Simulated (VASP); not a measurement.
These are PBE GGA, VASP's PBE PAW potentials (set 64) (plane waves; VASP) values and carry that method's errors.

Input for VASP

File POSCAR:
```
Al
1
    0.0000000000     8.2291636688     8.2291636688
    8.2291636688     0.0000000000     8.2291636688
    8.2291636688     8.2291636688     0.0000000000
Al
64
Direct
  0.0000000000   0.0000000000   0.0000000000
  0.0000000000   0.0000000000   0.2500000000
  0.0000000000   0.0000000000   0.5000000000
  0.0000000000   0.0000000000   0.7500000000
  0.0000000000   0.2500000000   0.0000000000
  0.0000000000   0.2500000000   0.2500000000
  0.0000000000   0.2500000000   0.5000000000
  0.0000000000   0.2500000000   0.7500000000
  0.0000000000   0.5000000000   0.0000000000
  0.0000000000   0.5000000000   0.2500000000
  0.0000000000   0.5000000000   0.5000000000
  0.0000000000   0.5000000000   0.7500000000
  0.0000000000   0.7500000000   0.0000000000
  0.0000000000   0.7500000000   0.2500000000
  0.0000000000   0.7500000000   0.5000000000
  0.0000000000   0.7500000000   0.7500000000
  0.2500000000   0.0000000000   0.0000000000
  0.2500000000   0.0000000000   0.2500000000
  0.2500000000   0.0000000000   0.5000000000
  0.2500000000   0.0000000000   0.7500000000
  0.2500000000   0.2500000000   0.0000000000
  0.2500000000   0.2500000000   0.2500000000
  0.2500000000   0.2500000000   0.5000000000
  0.2500000000   0.2500000000   0.7500000000
  0.2500000000   0.5000000000   0.0000000000
  0.2500000000   0.5000000000   0.2500000000
  0.2500000000   0.5000000000   0.5000000000
  0.2500000000   0.5000000000   0.7500000000
  0.2500000000   0.7500000000   0.0000000000
  0.2500000000   0.7500000000   0.2500000000
  0.2500000000   0.7500000000   0.5000000000
  0.2500000000   0.7500000000   0.7500000000
  0.5000000000   0.0000000000   0.0000000000
  0.5000000000   0.0000000000   0.2500000000
  0.5000000000   0.0000000000   0.5000000000
  0.5000000000   0.0000000000   0.7500000000
  0.5000000000   0.2500000000   0.0000000000
  0.5000000000   0.2500000000   0.2500000000
  0.5000000000   0.2500000000   0.5000000000
  0.5000000000   0.2500000000   0.7500000000
  0.5000000000   0.5000000000   0.0000000000
  0.5000000000   0.5000000000   0.2500000000
  0.5000000000   0.5000000000   0.5000000000
  0.5000000000   0.5000000000   0.7500000000
  0.5000000000   0.7500000000   0.0000000000
  0.5000000000   0.7500000000   0.2500000000
  0.5000000000   0.7500000000   0.5000000000
  0.5000000000   0.7500000000   0.7500000000
  0.7500000000   0.0000000000   0.0000000000
  0.7500000000   0.0000000000   0.2500000000
  0.7500000000   0.0000000000   0.5000000000
  0.7500000000   0.0000000000   0.7500000000
  0.7500000000   0.2500000000   0.0000000000
  0.7500000000   0.2500000000   0.2500000000
  0.7500000000   0.2500000000   0.5000000000
  0.7500000000   0.2500000000   0.7500000000
  0.7500000000   0.5000000000   0.0000000000
  0.7500000000   0.5000000000   0.2500000000
  0.7500000000   0.5000000000   0.5000000000
  0.7500000000   0.5000000000   0.7500000000
  0.7500000000   0.7500000000   0.0000000000
  0.7500000000   0.7500000000   0.2500000000
  0.7500000000   0.7500000000   0.5000000000
  0.7500000000   0.7500000000   0.7500000000
```

### INCAR
```
LPHON_DISPERSION = T
NSW = 1
ISMEAR = 1
LASPH = T   # aspherical one-centre terms
EDIFF = 1E-7
ALGO = Normal   # blocked Davidson
SIGMA = 0.1
NFREE = 2
ISIF = 2   # forces and stress, cell fixed
POTIM = 0.015
IBRION = 6   # finite differences
GGA = PE
LWAVE = F
PREC = Accurate
SYSTEM = Al
NELM = 100
ENCUT = 400   # plane-wave cut-off (eV)
LCHARG = F
LREAL = F
```

**KPOINTS**
```
Automatic mesh
0
Gamma
3 3 3
0 0 0
```

File QPOINTS:
```
k-points along high-symmetry lines
13
Line-mode
Cartesian
  0.000000   0.000000   0.000000 ! GAMMA
  0.000000   0.243038   0.000000 ! X

  0.000000   0.243038   0.000000 ! X
  0.060760   0.243038   0.060760 ! U

  0.182279   0.182279  -0.000000 ! K
  0.000000   0.000000   0.000000 ! GAMMA

  0.000000   0.000000   0.000000 ! GAMMA
  0.121519   0.121519   0.121519 ! L

  0.121519   0.121519   0.121519 ! L
  0.121519   0.243038  -0.000000 ! W

  0.121519   0.243038  -0.000000 ! W
  0.000000   0.243038   0.000000 ! X
```

POTCAR, in this order: Al (PBE.64 set). Program: vasp_std.

Output of the run:

**OUTCAR**
```
 ion  position               nearest neighbor table
   1  0.000  0.000  0.000-   2 2.91   4 2.91   5 2.91   8 2.91  13 2.91  14 2.91  17 2.91  20 2.91
                            29 2.91  49 2.91  50 2.91  53 2.91
   2  0.000  0.000  0.250-   1 2.91   3 2.91   5 2.91   6 2.91  14 2.91  15 2.91  17 2.91  18 2.91
                            30 2.91  50 2.91  51 2.91  54 2.91
   3  0.000  0.000  0.500-   2 2.91   4 2.91   6 2.91   7 2.91  15 2.91  16 2.91  18 2.91  19 2.91
                            31 2.91  51 2.91  52 2.91  55 2.91
   4  0.000  0.000  0.750-   1 2.91   3 2.91   7 2.91   8 2.91  13 2.91  16 2.91  19 2.91  20 2.91
                            32 2.91  49 2.91  52 2.91  56 2.91
   5  0.000  0.250  0.000-   1 2.91   2 2.91   6 2.91   8 2.91   9 2.91  12 2.91  17 2.91  21 2.91
                            24 2.91  53 2.91  54 2.91  57 2.91
   6  0.000  0.250  0.250-   2 2.91   3 2.91   5 2.91   7 2.91   9 2.91  10 2.91  18 2.91  21 2.91
                            22 2.91  54 2.91  55 2.91  58 2.91
   7  0.000  0.250  0.500-   3 2.91   4 2.91   6 2.91   8 2.91  10 2.91  11 2.91  19 2.91  22 2.91
                            23 2.91  55 2.91  56 2.91  59 2.91
   8  0.000  0.250  0.750-   1 2.91   4 2.91   5 2.91   7 2.91  11 2.91  12 2.91  20 2.91  23 2.91
                            24 2.91  53 2.91  56 2.91  60 2.91
   9  0.000  0.500  0.000-   5 2.91   6 2.91  10 2.91  12 2.91  13 2.91  16 2.91  21 2.91  25 2.91
                            28 2.91  57 2.91  58 2.91  61 2.91
  10  0.000  0.500  0.250-   6 2.91   7 2.91   9 2.91  11 2.91  13 2.91  14 2.91  22 2.91  25 2.91
                            26 2.91  58 2.91  59 2.91  62 2.91
  11  0.000  0.500  0.500-   7 2.91   8 2.91  10 2.91  12 2.91  14 2.91  15 2.91  23 2.91  26 2.91
                            27 2.91  59 2.91  60 2.91  63 2.91
  12  0.000  0.500  0.750-   5 2.91   8 2.91   9 2.91  11 2.91  15 2.91  16 2.91  24 2.91  27 2.91
                            28 2.91  57 2.91  60 2.91  64 2.91
  13  0.000  0.750  0.000-   1 2.91   4 2.91   9 2.91  10 2.91  14 2.91  16 2.91  25 2.91  29 2.91
                            32 2.91  49 2.91  61 2.91  62 2.91
  14  0.000  0.750  0.250-   1 2.91   2 2.91  10 2.91  11 2.91  13 2.91  15 2.91  26 2.91  29 2.91
                            30 2.91  50 2.91  62 2.91  63 2.91
  15  0.000  0.750  0.500-   2 2.91   3 2.91  11 2.91  12 2.91  14 2.91  16 2.91  27 2.91  30 2.91
                            31 2.91  51 2.91  63 2.91  64 2.91
  16  0.000  0.750  0.750-   3 2.91   4 2.91   9 2.91  12 2.91  13 2.91  15 2.91  28 2.91  31 2.91
                            32 2.91  52 2.91  61 2.91  64 2.91
  17  0.250  0.000  0.000-   1 2.91   2 2.91   5 2.91  18 2.91  20 2.91  21 2.91  24 2.91  29 2.91
                            30 2.91  33 2.91  36 2.91  45 2.91
  18  0.250  0.000  0.250-   2 2.91   3 2.91   6 2.91  17 2.91  19 2.91  21 2.91  22 2.91  30 2.91
                            31 2.91  33 2.91  34 2.91  46 2.91
  19  0.250  0.000  0.500-   3 2.91   4 2.91   7 2.91  18 2.91  20 2.91  22 2.91  23 2.91  31 2.91
                            32 2.91  34 2.91  35 2.91  47 2.91
  20  0.250  0.000  0.750-   1 2.91   4 2.91   8 2.91  17 2.91  19 2.91  23 2.91  24 2.91  29 2.91
                            32 2.91  35 2.91  36 2.91  48 2.91
  21  0.250  0.250  0.000-   5 2.91   6 2.91   9 2.91  17 2.91  18 2.91  22 2.91  24 2.91  25 2.91
                            28 2.91  33 2.91  37 2.91  40 2.91
  22  0.250  0.250  0.250-   6 2.91   7 2.91  10 2.91  18 2.91  19 2.91  21 2.91  23 2.91  25 2.91
                            26 2.91  34 2.91  37 2.91  38 2.91
  23  0.250  0.250  0.500-   7 2.91   8 2.91  11 2.91  19 2.91  20 2.91  22 2.91  24 2.91  26 2.91
                            27 2.91  35 2.91  38 2.91  39 2.91
  24  0.250  0.250  0.750-   5 2.91   8 2.91  12 2.91  17 2.91  20 2.91  21 2.91  23 2.91  27 2.91
                            28 2.91  36 2.91  39 2.91  40 2.91
  25  0.250  0.500  0.000-   9 2.91  10 2.91  13 2.91  21 2.91  22 2.91  26 2.91  28 2.91  29 2.91
                            32 2.91  37 2.91  41 2.91  44 2.91
  26  0.250  0.500  0.250-  10 2.91  11 2.91  14 2.91  22 2.91  23 2.91  25 2.91  27 2.91  29 2.91
                            30 2.91  38 2.91  41 2.91  42 2.91
  27  0.250  0.500  0.500-  11 2.91  12 2.91  15 2.91  23 2.91  24 2.91  26 2.91  28 2.91  30 2.91
                            31 2.91  39 2.91  42 2.91  43 2.91
  28  0.250  0.500  0.750-   9 2.91  12 2.91  16 2.91  21 2.91  24 2.91  25 2.91  27 2.91  31 2.91
                            32 2.91  40 2.91  43 2.91  44 2.91
  29  0.250  0.750  0.000-   1 2.91  13 2.91  14 2.91  17 2.91  20 2.91  25 2.91  26 2.91  30 2.91
                            32 2.91  41 2.91  45 2.91  48 2.91
  30  0.250  0.750  0.250-   2 2.91  14 2.91  15 2.91  17 2.91  18 2.91  26 2.91  27 2.91  29 2.91
                            31 2.91  42 2.91  45 2.91  46 2.91
  31  0.250  0.750  0.500-   3 2.91  15 2.91  16 2.91  18 2.91  19 2.91  27 2.91  28 2.91  30 2.91
                            32 2.91  43 2.91  46 2.91  47 2.91
  32  0.250  0.750  0.750-   4 2.91  13 2.91  16 2.91  19 2.91  20 2.91  25 2.91  28 2.91  29 2.91
                            31 2.91  44 2.91  47 2.91  48 2.91
  33  0.500  0.000  0.000-  17 2.91  18 2.91  21 2.91  34 2.91  36 2.91  37 2.91  40 2.91  45 2.91
                            46 2.91  49 2.91  52 2.91  61 2.91
  34  0.500  0.000  0.250-  18 2.91  19 2.91  22 2.91  33 2.91  35 2.91  37 2.91  38 2.91  46 2.91
                            47 2.91  49 2.91  50 2.91  62 2.91
  35  0.500  0.000  0.500-  19 2.91  20 2.91  23 2.91  34 2.91  36 2.91  38 2.91  39 2.91  47 2.91
                            48 2.91  50 2.91  51 2.91  63 2.91
  36  0.500  0.000  0.750-  17 2.91  20 2.91  24 2.91  33 2.91  35 2.91  39 2.91  40 2.91  45 2.91
                            48 2.91  51 2.91  52 2.91  64 2.91
  37  0.500  0.250  0.000-  21 2.91  22 2.91  25 2.91  33 2.91  34 2.91  38 2.91  40 2.91  41 2.91
                            44 2.91  49 2.91  53 2.91  56 2.91
...
```

OSZICAR:
```
       N       E                     dE             d eps       ncg     rms          rms(c)
DAV:   1     0.216839727664E+03    0.21684E+03   -0.57042E+04  1032   0.969E+02
DAV:   2    -0.212760789953E+03   -0.42960E+03   -0.40444E+03  1214   0.135E+02
DAV:   3    -0.240260147410E+03   -0.27499E+02   -0.26014E+02  1256   0.278E+01
DAV:   4    -0.240877304108E+03   -0.61716E+00   -0.61043E+00  1184   0.435E+00
DAV:   5    -0.240887116900E+03   -0.98128E-02   -0.97954E-02  1176   0.594E-01    0.975E+00
DAV:   6    -0.240097588990E+03    0.78953E+00   -0.11488E-01  1127   0.815E-01    0.569E+00
DAV:   7    -0.239522697669E+03    0.57489E+00   -0.28499E-01  1117   0.120E+00    0.848E-01
DAV:   8    -0.239516785525E+03    0.59121E-02   -0.43670E-03  1208   0.140E-01    0.568E-02
DAV:   9    -0.239516694065E+03    0.91461E-04   -0.72611E-05  1173   0.172E-02    0.117E-02
DAV:  10    -0.239516646351E+03    0.47714E-04   -0.12215E-06  1248   0.262E-03    0.854E-03
DAV:  11    -0.239516641445E+03    0.49052E-05   -0.33430E-08   686   0.456E-04    0.133E-03
DAV:  12    -0.239516641301E+03    0.14412E-06   -0.50055E-09   629   0.220E-04    0.429E-04
DAV:  13    -0.239516641741E+03   -0.44029E-06   -0.17275E-09   595   0.824E-05    0.100E-04
DAV:  14    -0.239516641743E+03   -0.13069E-08   -0.20864E-10   594   0.490E-05
   1 F= -.23951664E+03 E0= -.23952892E+03  d E =0.368324E-01
 Found     1 degrees of freedom:
       N       E                     dE             d eps       ncg     rms          rms(c)
DAV:   1    -0.239516224924E+03    0.41682E-03   -0.24961E-02  1554   0.367E-01    0.493E-02
DAV:   2    -0.239516229385E+03   -0.44609E-05   -0.94334E-04  1744   0.711E-02    0.286E-02
DAV:   3    -0.239516223874E+03    0.55111E-05   -0.36862E-05  1742   0.135E-02    0.173E-02
DAV:   4    -0.239516222442E+03    0.14322E-05   -0.62858E-06  1767   0.487E-03    0.773E-03
DAV:   5    -0.239516222587E+03   -0.14562E-06   -0.10014E-06  1726   0.207E-03    0.193E-03
DAV:   6    -0.239516222608E+03   -0.20877E-07   -0.52312E-08   906   0.511E-04
   2 F= -.23951622E+03 E0= -.23952850E+03  d E =0.368206E-01
       N       E                     dE             d eps       ncg     rms          rms(c)
DAV:   1    -0.239516269480E+03   -0.46893E-04   -0.89251E-02  1552   0.640E-01    0.923E-02
DAV:   2    -0.239516249065E+03    0.20415E-04   -0.34527E-03  1720   0.134E-01    0.553E-02
DAV:   3    -0.239516227091E+03    0.21974E-04   -0.14910E-04  1750   0.267E-02    0.323E-02
DAV:   4    -0.239516221941E+03    0.51498E-05   -0.24661E-05  1744   0.968E-03    0.142E-02
DAV:   5    -0.239516222537E+03   -0.59524E-06   -0.35621E-06  1797   0.396E-03    0.368E-03
DAV:   6    -0.239516222608E+03   -0.70892E-07   -0.18387E-07  1176   0.959E-04
   3 F= -.23951622E+03 E0= -.23952850E+03  d E =0.368206E-01
```

**OUTCAR**
```
------------------------ aborting loop because EDIFF is reached ----------------------------------------
  FORCE on cell =-STRESS in cart. coord.  units (eV):
  Direction    XX          YY          ZZ          XY          YZ          ZX
  --------------------------------------------------------------------------------------
  Total      -26.2482808    -26.2483143    -26.2483143      0.0000000      0.0000000      0.0000000
  in kB      -37.7323931    -37.7324413    -37.7324413      0.0000000      0.0000000      0.0000000
  external PRESSURE =     -37.7324252 kB  Pullay stress =       0.0000000 kB
  volume of cell :     1114.54
      direct lattice vectors                 reciprocal lattice vectors
     0.000000000  8.229163669  8.229163669    -0.060759516  0.060759516  0.060759516
     8.229163669  0.000000000  8.229163669     0.060759516 -0.060759516  0.060759516
     8.229163669  8.229163669  0.000000000     0.060759516  0.060759516 -0.060759516
 POSITION                                       TOTAL-FORCE (eV/Angst)
 -----------------------------------------------------------------------------------
     -0.01500      0.00000      0.00000         0.055962     -0.000000     -0.000000
      2.05729      2.05729      0.00000        -0.008145     -0.007118     -0.000000
      4.11458      4.11458      0.00000        -0.000048     -0.000428     -0.000000
      6.17187      6.17187      0.00000        -0.008446     -0.007511     -0.000000
      2.05729      0.00000      2.05729        -0.008145     -0.000000     -0.007118
      4.11458      2.05729      2.05729         0.000652      0.000258      0.000258
      6.17187      4.11458      2.05729        -0.000401      0.000254      0.000888
      8.22916      6.17187      2.05729         0.002395      0.000035     -0.000035
      4.11458      0.00000      4.11458        -0.000048     -0.000000     -0.000428
      6.17187      2.05729      4.11458        -0.000401      0.000888      0.000254
      8.22916      4.11458      4.11458        -0.001420     -0.000000     -0.000000
     10.28645      6.17187      4.11458        -0.000397      0.000880      0.000268
      6.17187      0.00000      6.17187        -0.008446     -0.000000     -0.007511
      8.22916      2.05729      6.17187         0.002395     -0.000035      0.000035
     10.28645      4.11458      6.17187        -0.000397      0.000268      0.000880
     12.34375      6.17187      6.17187         0.000628      0.000262      0.000262
      0.00000      2.05729      2.05729         0.002395     -0.000035     -0.000035
      2.05729      4.11458      2.05729        -0.000397      0.000268     -0.000880
      4.11458      6.17187      2.05729         0.000628      0.000262     -0.000262
      6.17187      8.22916      2.05729        -0.008446     -0.000000      0.007511
      2.05729      2.05729      4.11458        -0.000397     -0.000880      0.000268
      4.11458      4.11458      4.11458         0.001167     -0.000000     -0.000000
      6.17187      6.17187      4.11458        -0.000401     -0.000888     -0.000254
      8.22916      8.22916      4.11458         0.002277     -0.000000      0.000002
      4.11458      2.05729      6.17187         0.000628     -0.000262      0.000262
      6.17187      4.11458      6.17187        -0.000401     -0.000254     -0.000888
      8.22916      6.17187      6.17187         0.000321      0.000004      0.000004
     10.28645      8.22916      6.17187        -0.000363     -0.000000     -0.001079
      6.17187      2.05729      8.22916        -0.008446      0.007511     -0.000000
      8.22916      4.11458      8.22916         0.002277      0.000002     -0.000000
     10.28645      6.17187      8.22916        -0.000363     -0.001079     -0.000000
     12.34375      8.22916      8.22916        -0.001083     -0.000000     -0.000000
      0.00000      4.11458      4.11458        -0.001420     -0.000000     -0.000000
      2.05729      6.17187      4.11458        -0.000397      0.000880     -0.000268
      4.11458      8.22916      4.11458        -0.000048     -0.000000      0.000428
      6.17187     10.28645      4.11458        -0.000401      0.000888     -0.000254
      2.05729      4.11458      6.17187        -0.000397     -0.000268      0.000880
      4.11458      6.17187      6.17187         0.000652     -0.000258     -0.000258
      6.17187      8.22916      6.17187        -0.000358     -0.000000      0.001102
      8.22916     10.28645      6.17187         0.000321     -0.000004      0.000004
      4.11458      4.11458      8.22916        -0.000048      0.000428     -0.000000
      6.17187      6.17187      8.22916        -0.000358      0.001102     -0.000000
      8.22916      8.22916      8.22916        -0.002585     -0.000000     -0.000000
     10.28645     10.28645      8.22916        -0.000363      0.001079     -0.000000
      6.17187      4.11458     10.28645        -0.000401     -0.000254      0.000888
      8.22916      6.17187     10.28645         0.000321      0.000004     -0.000004
     10.28645      8.22916     10.28645        -0.000363     -0.000000      0.001079
     12.34375     10.28645     10.28645         0.000628     -0.000262     -0.000262
      0.00000      6.17187      6.17187         0.002395      0.000035      0.000035
      2.05729      8.22916      6.17187        -0.008145     -0.000000      0.007118
      4.11458     10.28645      6.17187         0.000652      0.000258     -0.000258
      6.17187     12.34375      6.17187        -0.000401      0.000254     -0.000888
      2.05729      6.17187      8.22916        -0.008145      0.007118     -0.000000
      4.11458      8.22916      8.22916        -0.001047     -0.000000     -0.000000
      6.17187     10.28645      8.22916        -0.000358     -0.001102     -0.000000
      8.22916     12.34375      8.22916         0.002277     -0.000002     -0.000000
      4.11458      6.17187     10.28645         0.000652     -0.000258      0.000258
      6.17187      8.22916     10.28645        -0.000358     -0.000000     -0.001102
      8.22916     10.28645     10.28645         0.000321     -0.000004     -0.000004
     10.28645     12.34375     10.28645        -0.000397     -0.000268     -0.000880
      6.17187      6.17187     12.34375        -0.000401     -0.000888      0.000254
      8.22916      8.22916     12.34375         0.002277     -0.000000     -0.000002
     10.28645     10.28645     12.34375        -0.000397     -0.000880     -0.000268
     12.34375     12.34375     12.34375         0.001167     -0.000000     -0.000000
 -----------------------------------------------------------------------------------
    total drift:                               -0.000036      0.000000      0.000000
  FREE ENERGIE OF THE ION-ELECTRON SYSTEM (eV)
  ---------------------------------------------------
  free  energy   TOTEN  =      -239.5162226076 eV

  energy  without entropy=     -239.5530432323  energy(sigma->0) =     -239.52849615
```
(Selected blocks of OUTCAR.)

The cell is a 4×4×4 supercell of fcc Al, deliberately stretched to about 1.06 times its equilibrium volume, hence the negative pressure.
